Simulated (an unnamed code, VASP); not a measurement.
# Na8Mg4Si14B14O57 (glassy 48SiO2-24B2O3-14Na2O-14MgO (mol %)): VASP beside the unnamed code, part 2 of 2

One calculation is typed for both programs; each brings its own data sets. How far apart do they land? Of the first pair: The structure shown is the start of the unnamed-code relaxation below; VASP solves that cell, so the two are compared at the walk's first step.

VASP 6.6.1 and the unnamed code.

So far. Step 3 (VASP: single point, LDA, start cell, pair 1): The run ends at a pressure of -6.43 GPa, with forces up to 4.3 eV/Å.

### 4. Comparison

Known differences besides the potentials themselves: the two LDA forms differ slightly; the data sets hold 552 valence electrons in the unnamed code (on its default PAW (the set named soft_2) files) and 504 in VASP; the cutoff is 420 eV in the unnamed code and 520 eV in VASP (PREC = Accurate, projectors in real space); VASP's log shows a relativistic correction to its local exchange, the unnamed code's none. Total energies have different zeros and are not compared.

Forces on 10 of the 97 atoms, those with the largest forces and the largest differences (eV/Å; atoms numbered as in POSCAR):

```
atom         unnamed x, y, z            VASP x, y, z
 Si3   0.540, -3.775, -1.889   0.572, -3.780, -1.910
 Si6    3.228, -0.060, 1.685    3.118, -0.052, 1.637
 Si8   2.480, -2.091, -1.043   2.498, -2.087, -0.982
Si11    -2.573, 3.035, 1.139    -2.580, 2.971, 1.098
Si14   -2.859, -2.335, 1.829   -2.827, -2.272, 1.798
 B21    1.070, 3.118, -0.187    1.080, 3.121, -0.169
 B26     1.514, 3.344, 1.071     1.511, 3.313, 1.031
 O61    0.586, 1.449, -0.372    0.550, 1.319, -0.288
 O81  -0.892, -0.325, -0.284  -0.778, -0.336, -0.174
 O93    0.910, -0.456, 0.171    1.018, -0.437, 0.291
```

The forces differ by 36 meV/Å r.m.s., which is 3.3 % of the r.m.s. force of 1.095 eV/Å (both taken over all components).

### 5. The unnamed code: relaxation, LDA

This run makes the geometry at which the two programs are then compared. The cell compared in this pair holds 1119.20 Å³, against 1181.02 Å³ for the pair before.

The structure compared here is the end of the unnamed-code relaxation.

This is the run of step 2 again, met here at its other cell.

### 6. VASP: single point, LDA, relaxed cell, pair 2

The same cell, functional (in two slightly different forms), mesh and smearing now go to VASP, with its own data sets.

INCAR

```
SYSTEM = Na8Mg4Si14B14O57
PREC = Accurate
ENCUT = 600
EDIFF = 1E-06
NELM = 120
ISMEAR = -1
SIGMA = 0.025
LREAL = Auto
ALGO = Normal
GGA = CA
NBANDS = 320
LORBIT = 11
LWAVE = .FALSE.
LCHARG = .FALSE.
ISIF = 2
LASPH = .TRUE.
GGA_COMPAT = .FALSE.
EFERMI = MIDGAP
NCORE = 2
```

POSCAR

```
Na8Mg4Si14B14O57
1.0
   10.4372680000      0.0575400000      0.3401850000
    0.0575400000     10.2552580000      0.0083200000
    0.3401850000      0.0083200000     10.4676060000
Si B Na Mg O
14 14 8 4 57
Direct
    0.5197400000      0.7450900000      0.6270700000
    0.4770700000      0.4630500000      0.7219200000
    0.2917900000      0.8633300000      0.4836300000
    0.2437200000      0.9150800000      0.0322300000
    0.4439200000      0.2570700000      0.1739100000
    0.4273600000      0.0598600000      0.8723800000
    0.1401700000      0.2955300000      0.3802500000
    0.6538600000      0.3174100000      0.3506800000
    0.0671600000      0.4992900000      0.7049400000
    0.4451100000      0.9530700000      0.2225600000
    0.0811700000      0.1442200000      0.1646600000
    0.9590000000      0.2546300000      0.6128600000
    0.6483000000      0.6076000000      0.3794700000
    0.0377800000      0.9614400000      0.5725400000
    0.7250200000      0.3477800000      0.7252300000
    0.4006700000      0.5832900000      0.3257700000
    0.8898000000      0.6384000000      0.8512200000
    0.1124500000      0.6450000000      0.4759700000
    0.8069500000      0.1955700000      0.1658700000
    0.1896100000      0.3783800000      0.1450900000
    0.3386400000      0.4164600000      0.5089200000
    0.7007500000      0.1091200000      0.4967100000
    0.8206400000      0.3434100000      0.9523200000
    0.8661200000      0.9950400000      0.3788100000
    0.7180700000      0.9628900000      0.1825000000
    0.6261100000      0.9858400000      0.7102900000
    0.4459800000      0.3094100000      0.9277500000
    0.0528500000      0.7281300000      0.0215000000
    0.1781800000      0.7505000000      0.7692000000
    0.8976000000      0.4583900000      0.3468100000
[... 61 atom lines left out ...]
    0.6694900000      0.0126900000      0.5769800000
    0.1653300000      0.5209900000      0.8102000000
    0.4163500000      0.1088000000      0.2130200000
    0.1994500000      0.7424600000      0.4660500000
    0.9305500000      0.1375900000      0.1864200000
    0.3787500000      0.2142200000      0.8749600000
```

KPOINTS

```
Automatic mesh
0
Gamma
1 1 1
0 0 0
```

PAW data sets: Si, B, Na_pv, Mg and O (LDA family, release 64).

Command:

```console
mpirun -np 8 vasp_gam
```

Numbers of over 12 decimals in the logs are rounded to 6 here.

The program printed:

```text
[... set-up lines as in an earlier step ...]
 entering main loop
       N       E                     dE             d eps       ncg     rms          rms(c)
DAV:   1     0.658849069522E+04    0.65885E+04   -0.30486E+05   648   0.189E+03
DAV:   2    -0.403562487694E+01   -0.65925E+04   -0.62628E+04   752   0.487E+02
DAV:   3    -0.831293204491E+03   -0.82726E+03   -0.80998E+03   696   0.192E+02
DAV:   4    -0.872495382428E+03   -0.41202E+02   -0.40740E+02   776   0.466E+01
[...]
DAV:  17    -0.779986237182E+03    0.28332E-05   -0.49230E-05   784   0.207E-02    0.110E-02
DAV:  18    -0.779986236086E+03    0.10951E-05   -0.13819E-05   752   0.983E-03    0.600E-03
DAV:  19    -0.779986235657E+03    0.42973E-06   -0.37864E-06   640   0.589E-03
   1 F= -.77998624E+03 E0= -.77998624E+03  d E =0.000000E+00
```

From OUTCAR (step 6):

```text
  FREE ENERGIE OF THE ION-ELECTRON SYSTEM (eV)
  ---------------------------------------------------
  free  energy   TOTEN  =      -779.9862356567 eV

  energy  without entropy=     -779.9862356567  energy(sigma->0) =     -779.98623566
```

The run ends at a pressure of 0.12 GPa, with forces up to 0.15 eV/Å.

### 7. Differences

What differs besides the data sets and the points named for the pairs above, as far as they apply: the data sets hold 552 valence electrons in the unnamed code (on its default PAW (the set named soft_2) files) and 504 in VASP; the cutoff is 420 eV in the unnamed code and 600 eV in VASP (PREC = Accurate, projectors in real space). Total energies have different zeros and are not compared.

The two programs side by side:

```
              quantity  unnamed  VASP  difference
        pressure (GPa)   -0.01   0.12       -0.13
gap on the k mesh (eV)   3.621  3.627      -0.005
```

Forces on 7 of the 97 atoms, those with the largest forces and the largest differences (eV/Å; atoms numbered as in POSCAR):

```
atom         unnamed x, y, z           VASP x, y, z
 Si6    0.005, 0.000, -0.014  -0.096, 0.008, -0.074
 O61   -0.003, 0.003, -0.001  -0.036, -0.114, 0.083
 O75  -0.001, -0.004, -0.006   0.106, 0.038, -0.053
 O81   -0.005, 0.000, -0.005   0.081, -0.021, 0.106
 O84    0.010, 0.005, -0.003    0.079, 0.066, 0.011
 O91     0.002, 0.000, 0.010  -0.019, -0.005, 0.113
 O93   -0.002, 0.000, -0.005    0.099, 0.014, 0.106
```

The forces differ by 34 meV/Å r.m.s., where the r.m.s. force is 0.006 eV/Å in the unnamed code and 0.034 eV/Å in VASP: the atoms lie near their places of rest in the unnamed code, so a percentage would say little (all taken over all components). A gap on the mesh is an upper bound, since the band edges may lie between its points.

### 8. Summary of results

| Item | Value |
| --- | --- |
| r.m.s. force difference (single point, LDA, start cell, pair 1) | 3.3 % of the r.m.s. force |
| r.m.s. force difference (single point, LDA, relaxed cell, pair 2) | 34 meV/Å |

In words: The r.m.s. force difference is 34 meV/Å (single point, LDA, relaxed cell, pair 2), beyond the 12 meV/Å picked in this series as the mark of a large difference. The data sets hold unlike numbers of valence electrons (552 in the unnamed code and 504 in VASP), so part of the differences may come from the potentials. What causes the difference of the single point, LDA, start cell, pair 1 pair stays open here. What causes the difference of the single point, LDA, relaxed cell, pair 2 pair stays open here. How closely two codes agree says nothing of how well the functional describes the real material.

[Lines on the potential files, build, host, timing and source positions are cut from VASP's logs without a mark.]

[Logs are printed without paths, hosts, clocks, repeated set-up lines and the standing remarks that a program may print on its own settings, such as how far it seeks lower states.]

[Hosts, paths, dates, database ids (printed as entryN), source tags and the programs' standing remarks are cut or masked in the printed files.]

[VASP runs that did not converge can be left out without a line of their own.]
